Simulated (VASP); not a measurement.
VASP ran on this input.

**POSCAR**
```
ZrN
1
    0.0000000000     2.2900000000     2.2900000000
    2.2900000000     0.0000000000     2.2900000000
    2.2900000000     2.2900000000     0.0000000000
Zr N
1 1
Direct
 -0.0152838428   0.0152838428   0.0371179039
  0.5000000000   0.5000000000   0.5000000000
```

### INCAR
```
# general
SYSTEM   =  ZrN
PREC     =  Accurate
ENCUT    =  520   # plane-wave cut-off (eV)
LREAL    =  F
LASPH    =  T   # aspherical one-centre terms

# electronic loop
EDIFF    =  1E-6
NELM     =  100   # most electronic steps
ALGO     =  Normal   # blocked Davidson
LMAXMIX  =  4

# smearing
ISMEAR   =  1
SIGMA    =  0.1

# functional
GGA      =  PE

# ions
IBRION   =  2
NSW      =  40   # most ionic steps
ISIF     =  2
EDIFFG   =  -0.01

# output
LWAVE    =  F
LCHARG   =  F
```

**KPOINTS**
```
Automatic
0
gamma
  10 10 10
0 0 0
```

POTCAR, in this order: Zr_sv N (PBE.64 set). Program: vasp_std.

Q: Write an equivalent input for Quantum ESPRESSO's pw.x.

A: One equivalent input (not run):
```
&CONTROL
  calculation = 'relax'
  pseudo_dir = './pseudo'
  outdir = './out'
  tprnfor = .true.
  tstress = .true.
  nstep = 40
  forc_conv_thr = 0.00039
/
&SYSTEM
  ibrav = 0
  nat = 2
  ntyp = 2
  ecutwfc = 84
  occupations = 'smearing'
  smearing = 'methfessel-paxton'
  degauss = 0.00735
  input_dft = 'pbe'
/
&ELECTRONS
  conv_thr = 7.3e-08
  electron_maxstep = 100
/
&IONS
/
ATOMIC_SPECIES
  Zr 91.224 Zr.upf
  N 14.007 N.upf
CELL_PARAMETERS angstrom
     0.0000000    2.2900000    2.2900000
     2.2900000    0.0000000    2.2900000
     2.2900000    2.2900000    0.0000000
ATOMIC_POSITIONS crystal
  Zr  -0.0152838  0.0152838  0.0371179
  N    0.5000000  0.5000000  0.5000000
K_POINTS automatic
  10 10 10 0 0 0
```
Limits of the translation: the potentials are each code's own (VASP's PAW set, PseudoDojo norm-conserving files in pw.x), so ENCUT and ecutwfc are chosen apart and not converted; conv_thr bounds pw.x's estimated SCF error, while EDIFF bounds the energy change between steps; forc_conv_thr acts on force components and is met together with etot_conv_thr.

The compound is ZrN in the rock salt structure. In the starting cell atoms are displaced from their ideal sites. This run relaxes the ions in a fixed cell. Symmetry was kept, so distortions that lower it aren't found.
